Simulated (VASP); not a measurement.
Energy against volume of TlBr (CsCl type). Computed with SCAN meta-GGA, VASP's PBE PAW potentials (set 64) (plane waves; VASP). Run with 520 eV cut-off, 7×7×7 Γ-centred mesh, Gaussian smearing of 0.050 eV, potentials Tl_d Br.

| V (Å³/atom) | E (eV/atom) |
|---|---|
| 29.597 | -46.73077 |
| 30.541 | -46.73923 |
| 31.486 | -46.74207 |
| 32.430 | -46.74024 |

Problem. Fit these four points and predict the energy of the run at 33.375 Å³/atom.

Solution. A cubic in V^(−2/3), the third-order Birch-Murnaghan form, passes through the four points with V0 = 31.56 Å³/atom and B0 = 26 GPa, and gives -46.7345 eV/atom there. The run gave -46.7346 eV/atom, -0.1 meV/atom from the fit; all five points give B0 = 26 GPa.

The compound is TlBr in the CsCl type structure. It was relaxed first.
